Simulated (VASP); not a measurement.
All values below come from PBE0 hybrid, VASP's PBE PAW potentials (set 64) (plane waves; VASP).

Input for VASP

File KPOINTS:
```
Regular mesh
0
Gamma
 6 6 6
```

### POSCAR
```
HgSe
1
    0.0000000000     3.1030477664     3.1030477664
    3.1030477664     0.0000000000     3.1030477664
    3.1030477664     3.1030477664     0.0000000000
Hg Se
1 1
Direct
  0.0000000000   0.0000000000   0.0000000000
  0.2500000000   0.2500000000   0.2500000000
```

INCAR:
```
LHFCALC = T
PREC = Accurate
ALGO = Normal   ! blocked Davidson
HFRCUT = -1
LWAVE = F
SIGMA = 0.05   ! width (eV)
LREAL = F
ISIF = 2
LMAXMIX = 6
ISYM = 3
NELM = 60
EDIFF = 1E-6
GGA = PE
ENCUT = 520   ! plane-wave cut-off (eV)
LCHARG = F
LASPH = T
ISMEAR = 0   ! Gaussian
AEXX = 0.25
SYSTEM = HgSe
PRECFOCK = Fast
```

POTCAR, in this order: Hg Se (PBE.64 set). Program: vasp_std. Read from the step before: WAVECAR.

What VASP printed:

OSZICAR:
```
       N       E                     dE             d eps       ncg     rms          rms(c)
DAV:   1    -0.578577972728E+01   -0.57858E+01   -0.48602E-01   426   0.861E+00    0.242E+00
DAV:   2    -0.579733785153E+01   -0.11558E-01   -0.48797E-02   471   0.248E+00    0.144E+00
DAV:   3    -0.579605090326E+01    0.12869E-02   -0.45037E-03   471   0.792E-01    0.889E-01
DAV:   4    -0.579550965989E+01    0.54124E-03   -0.59786E-04   461   0.252E-01    0.529E-01
DAV:   5    -0.579537204414E+01    0.13762E-03   -0.15958E-04   441   0.111E-01    0.317E-01
DAV:   6    -0.579535895925E+01    0.13085E-04   -0.41635E-05   441   0.567E-02    0.188E-01
DAV:   7    -0.579544264857E+01   -0.83689E-04   -0.68460E-06   451   0.257E-02    0.111E-01
DAV:   8    -0.579596192698E+01   -0.51928E-03   -0.11061E-05   454   0.192E-02    0.687E-02
DAV:   9    -0.579663566794E+01   -0.67374E-03   -0.38960E-05   500   0.216E-02    0.418E-02
DAV:  10    -0.579667782087E+01   -0.42153E-04   -0.49209E-06   414   0.121E-02    0.251E-02
DAV:  11    -0.579669141689E+01   -0.13596E-04   -0.92156E-07   278   0.732E-03    0.151E-02
DAV:  12    -0.579670265204E+01   -0.11235E-04   -0.47440E-07   248   0.531E-03    0.915E-03
DAV:  13    -0.579671088415E+01   -0.82321E-05   -0.18148E-07   238   0.333E-03    0.559E-03
DAV:  14    -0.579671661540E+01   -0.57313E-05   -0.81565E-08   233   0.211E-03    0.341E-03
DAV:  15    -0.579672050715E+01   -0.38917E-05   -0.43188E-08   233   0.138E-03    0.209E-03
DAV:  16    -0.579672307587E+01   -0.25687E-05   -0.27583E-08   228   0.935E-04    0.131E-03
DAV:  17    -0.579672470499E+01   -0.16291E-05   -0.20180E-08   228   0.638E-04    0.878E-04
DAV:  18    -0.579672565924E+01   -0.95425E-06   -0.17199E-08   233   0.467E-04
   1 F= -.57967257E+01 E0= -.57967257E+01  d E =-.473872E-09
```

**OUTCAR**
```
------------------------ aborting loop because EDIFF is reached ----------------------------------------
  FORCE on cell =-STRESS in cart. coord.  units (eV):
  Direction    XX          YY          ZZ          XY          YZ          ZX
  --------------------------------------------------------------------------------------
  Total       -0.2237629     -0.2237629     -0.2237629      0.0000000      0.0000000      0.0000000
  in kB       -5.9993378     -5.9993378     -5.9993378      0.0000000      0.0000000      0.0000000
  external PRESSURE =      -5.9993378 kB  Pullay stress =       0.0000000 kB
  volume of cell :       59.76
      direct lattice vectors                 reciprocal lattice vectors
     0.000000000  3.103047766  3.103047766    -0.161131906  0.161131906  0.161131906
     3.103047766  0.000000000  3.103047766     0.161131906 -0.161131906  0.161131906
     3.103047766  3.103047766  0.000000000     0.161131906  0.161131906 -0.161131906
  FREE ENERGIE OF THE ION-ELECTRON SYSTEM (eV)
  ---------------------------------------------------
  free  energy   TOTEN  =        -5.7967256592 eV

  energy  without entropy=       -5.7967256588  energy(sigma->0) =       -5.79672566

  exchange ACFDT corr.  =         0.00000000  see jH, gK, PRB 81, 115126
```
(Selected blocks of OUTCAR.)

The compound is HgSe in the zinc blende structure. This cell is one point of a volume scan, at 0.97 of the reference volume. The cell's shape comes from a PBE relaxation.
